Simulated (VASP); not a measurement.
All values below come from modified Becke-Johnson potential (mBJ), VASP's LDA PAW potentials (set 64) (plane waves; VASP 6.6.1).

VASP input:

### KPOINTS
```
Automatic mesh
0
G
  5 7 7
```

KPOINTS_OPT:
```
k-points along high-symmetry lines
15
Line-mode
Reciprocal
  0.000000   0.000000   0.000000 ! GAMMA
  0.500000   0.500000   0.000000 ! S

  0.000000   0.000000   0.000000 ! GAMMA
  0.000000   0.000000   0.500000 ! Z

  0.000000   0.000000   0.000000 ! GAMMA
  0.500000   0.000000   0.000000 ! X

  0.000000   0.000000   0.000000 ! GAMMA
  0.000000   0.500000   0.000000 ! Y

  0.000000   0.000000   0.000000 ! GAMMA
  0.500000   0.000000   0.500000 ! U

  0.000000   0.000000   0.000000 ! GAMMA
  0.000000   0.500000   0.500000 ! T

  0.500000   0.500000   0.000000 ! S
  0.500000   0.500000   0.500000 ! R

  0.000000   0.000000   0.500000 ! Z
  0.500000   0.500000   0.500000 ! R
```

### INCAR
```
! general
SYSTEM  = HgTe
PREC    = Accurate
ENCUT   = 400
LREAL   = F   ! projection in real space or not
LASPH   = T   ! aspherical one-centre terms

! electronic loop
EDIFF   = 1E-6   ! SCF stop (eV)
NELM    = 200   ! most electronic steps
ALGO    = Normal   ! blocked Davidson
LMAXMIX = 6   ! l cut-off of mixed one-centre charges
LMIXTAU = T

! smearing
ISMEAR  = 0
SIGMA   = 0.05   ! width (eV)

! functional
METAGGA = MBJ

! ions
ISIF    = 0

! output
LWAVE   = F
LCHARG  = F
LORBIT  = 11
```

POSCAR:
```
HgTe
1
    6.3028408297     0.0000000000     0.0000000000
    0.0000000000     4.4736998372     0.0000000000
    0.0000000000     0.0000000000     4.6551061698
Hg Te
2 2
Direct
  0.0046488364   0.0000000000   0.0000000000
  0.5046488364   0.5000000000   0.5000000000
  0.2453511636   0.0000000000   0.5000000000
  0.7453511636   0.5000000000   0.0000000000
```

POTCAR, in this order: Hg Te (LDA.64 set). Program: vasp_std. Read from the step before: WAVECAR.

The resulting files:

**OSZICAR**
```
       N       E                     dE             d eps       ncg     rms          rms(c)
DAV:   1    -0.783354941557E+03   -0.78335E+03   -0.40846E+00  2112   0.212E+01    0.838E+00
DAV:   2    -0.783170585266E+03    0.18436E+00   -0.18075E+00  2142   0.900E+00    0.468E+00
DAV:   3    -0.782877699099E+03    0.29289E+00   -0.27497E-01  2250   0.372E+00    0.381E+00
DAV:   4    -0.782133622028E+03    0.74408E+00   -0.12749E+00  2130   0.894E+00    0.374E+00
DAV:   5    -0.782374574511E+03   -0.24095E+00   -0.63697E-01  2112   0.693E+00    0.128E+00
DAV:   6    -0.782199767601E+03    0.17481E+00   -0.14767E-02  2208   0.989E-01    0.238E-01
DAV:   7    -0.782044195400E+03    0.15557E+00   -0.31674E-02  2154   0.101E+00    0.440E-01
DAV:   8    -0.782079414105E+03   -0.35219E-01   -0.10213E-02  2238   0.600E-01    0.998E-02
DAV:   9    -0.782043062690E+03    0.36351E-01   -0.22611E-03  2124   0.272E-01    0.126E-01
DAV:  10    -0.782083784824E+03   -0.40722E-01   -0.10072E-03  2172   0.229E-01    0.128E-01
DAV:  11    -0.782073791777E+03    0.99930E-02   -0.24732E-04  2160   0.136E-01    0.393E-02
DAV:  12    -0.782068184826E+03    0.56070E-02   -0.17993E-04  2238   0.108E-01    0.381E-02
DAV:  13    -0.782063445369E+03    0.47395E-02   -0.44439E-05  2172   0.523E-02    0.121E-02
DAV:  14    -0.782063761500E+03   -0.31613E-03   -0.78780E-06  2292   0.169E-02    0.120E-02
DAV:  15    -0.782061234208E+03    0.25273E-02   -0.20421E-06  1882   0.107E-02    0.746E-03
DAV:  16    -0.782061310968E+03   -0.76761E-04   -0.10394E-06  1392   0.101E-02    0.260E-03
DAV:  17    -0.782061685239E+03   -0.37427E-03   -0.46925E-07  1092   0.506E-03    0.778E-04
DAV:  18    -0.782061747400E+03   -0.62161E-04   -0.68120E-08  1092   0.169E-03    0.569E-04
DAV:  19    -0.782061725136E+03    0.22264E-04   -0.22784E-08  1080   0.114E-03    0.564E-04
DAV:  20    -0.782061646136E+03    0.79000E-04   -0.14341E-08  1062   0.821E-04    0.113E-03
DAV:  21    -0.782061770859E+03   -0.12472E-03   -0.20162E-08  1074   0.990E-04    0.718E-04
DAV:  22    -0.782061806266E+03   -0.35407E-04   -0.48742E-09  1074   0.477E-04    0.694E-04
DAV:  23    -0.782061830316E+03   -0.24050E-04   -0.61300E-10  1074   0.135E-04    0.565E-04
DAV:  24    -0.782061845298E+03   -0.14982E-04   -0.44630E-10  1074   0.149E-04    0.363E-04
DAV:  25    -0.782061885921E+03   -0.40624E-04   -0.39111E-10  1062   0.141E-04    0.130E-04
DAV:  26    -0.782061888019E+03   -0.20975E-05   -0.39523E-10  1074   0.122E-04    0.895E-05
DAV:  27    -0.782061894701E+03   -0.66821E-05   -0.54960E-11  1068   0.584E-05    0.461E-05
DAV:  28    -0.782061899651E+03   -0.49502E-05   -0.25159E-11  1056   0.347E-05    0.257E-05
DAV:  29    -0.782061902351E+03   -0.26999E-05   -0.61201E-12  1056   0.232E-05    0.153E-05
DAV:  30    -0.782061901374E+03    0.97740E-06   -0.34207E-12  1056   0.147E-05
   1 F= -.78206190E+03 E0= -.78206187E+03  d E =-.529212E-04
       N       E                     dE             ncg
       N       E                     dE             ncg
       N       E                     dE             ncg
```

File OUTCAR:
```
------------------------ aborting loop because EDIFF is reached ----------------------------------------
  volume of cell :      131.26
      direct lattice vectors                 reciprocal lattice vectors
     6.302840830  0.000000000  0.000000000     0.158658616  0.000000000  0.000000000
     0.000000000  4.473699837  0.000000000     0.000000000  0.223528631  0.000000000
     0.000000000  0.000000000  4.655106170     0.000000000  0.000000000  0.214817872
 POSITION                                       TOTAL-FORCE (eV/Angst)
 -----------------------------------------------------------------------------------
      0.02930      0.00000      0.00000        -0.096312     -0.000000      0.000000
      3.18072      2.23685      2.32755        -0.096312      0.000000      0.000000
      1.54641      0.00000      2.32755         0.096312     -0.000000      0.000000
      4.69783      2.23685      0.00000         0.096312     -0.000000      0.000000
 -----------------------------------------------------------------------------------
    total drift:                               -0.463286      0.000000     -0.000001
  FREE ENERGIE OF THE ION-ELECTRON SYSTEM (eV)
  ---------------------------------------------------
  free  energy   TOTEN  =      -782.0619013736 eV

  energy  without entropy=     -782.0618484524  energy(sigma->0) =     -782.06187491

     CMBJ =    1.0000

     CMBJA=   -0.0120

     CMBJB=    1.0230

     CMBJE=    0.5000

    CMBJ =    1.2619

 total charge

# of ion       s       p       d       tot
------------------------------------------
    1        0.670   0.416   9.329  10.416
    2        0.670   0.416   9.329  10.416
    3        1.354   2.109   0.040   3.502
    4        1.354   2.109   0.040   3.502
--------------------------------------------------
tot          4.047   5.051  18.738  27.836
```
(Selected blocks of OUTCAR.)

File OUTCAR:
```
 val. band max:        3.7567422050   @ k =   0.0000   0.0000   0.0000

 cond. band min:       3.8781204231   @ k =   0.0000   0.0000   0.0000


 Fermi energy:         3.8174548961

 k-point     1 :       0.0000    0.0000    0.0000
  band No.  band energies     occupation
      1      -8.2448      2.00000
      2      -7.4976      2.00000
      3      -3.8281      2.00000
      4      -3.8101      2.00000
      5      -3.7986      2.00000
      6      -3.5660      2.00000
      7      -3.4694      2.00000
      8      -3.4558      2.00000
      9      -3.2383      2.00000
     10      -3.2277      2.00000
     11      -3.1655      2.00000
     12      -2.6913      2.00000
     13      -1.4840      2.00000
     14       1.2272      2.00000
     15       1.5670      2.00000
     16       3.5833      2.00000
     17       3.6736      1.99995
     18       3.7567      1.91406
     19       3.8781      0.08618
     20       5.8182      0.00000
     21       6.8148      0.00000
     22       8.1158      0.00000

 k-point     2 :       0.2000    0.0000    0.0000
  band No.  band energies     occupation
      1      -8.1782      2.00000
      2      -7.5731      2.00000
      3      -3.7987      2.00000
      4      -3.7951      2.00000
      5      -3.7723      2.00000
      6      -3.5745      2.00000
      7      -3.5072      2.00000
      8      -3.4992      2.00000
      9      -3.2372      2.00000
     10      -3.2314      2.00000
     11      -3.1725      2.00000
     12      -2.9577      2.00000
     13      -0.9515      2.00000
     14       1.4054      2.00000
     15       1.7358      2.00000
     16       2.4938      2.00000
     17       3.2654      2.00000
     18       3.4729      2.00000
     19       5.0103      0.00000
     20       5.8510      0.00000
     21       6.9760      0.00000
     22       7.9011      0.00000

 k-point     3 :       0.4000    0.0000    0.0000
  band No.  band energies     occupation
      1      -7.9988      2.00000
...
```

mBJ is a potential without an energy functional, so only the levels count. Unless said otherwise, spin-orbit coupling is left out, though it shifts the bands of the heavy elements here.

The compound is HgTe in the zinc blende structure. This cell is a film held at an in-plane strain of -2 % and -2 %.
